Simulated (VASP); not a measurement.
A cell of Be$_{2}$C (antifluorite) near equilibrium:

```yaml
crystal:
  lattice:
    - [0.00000, 2.16453, 2.16453]
    - [2.16453, 0.00000, 2.16453]
    - [2.16453, 2.16453, 0.00000]
  atoms:
    - { symbol: Be, position: [0.25000, 0.25000, 0.25000] }
    - { symbol: Be, position: [0.75000, 0.75000, 0.75000] }
    - { symbol: C, position: [0.00000, 0.00000, 0.00000] }
```

Computed with PBE GGA, VASP's PBE PAW potentials (set 64) (plane waves; VASP).

```tsv
run	ΔE (meV/atom)	σxx	σyy	σzz	largest shear component, with its sign (GPa)	gap (eV)
as it is	0.0	0.17	0.17	0.17	0.00	1.16
after one change	2.8	0.57	6.30	6.30	0.00	1.09
```
Stress is in GPa, positive when the cell is compressed; gaps are those on the k-mesh, and 0.00 means metallic.

Q: Which change was made?
A. shear strain γ_xz = +3.0 %
B. biaxial strain of -1.0 % in the yz plane
C. biaxial strain of +2.0 % in the xy plane
D. shear strain γ_xy = +3.0 %

A: B, biaxial strain of -1.0 % in the yz plane

The compound is Be2C in the antifluorite structure.
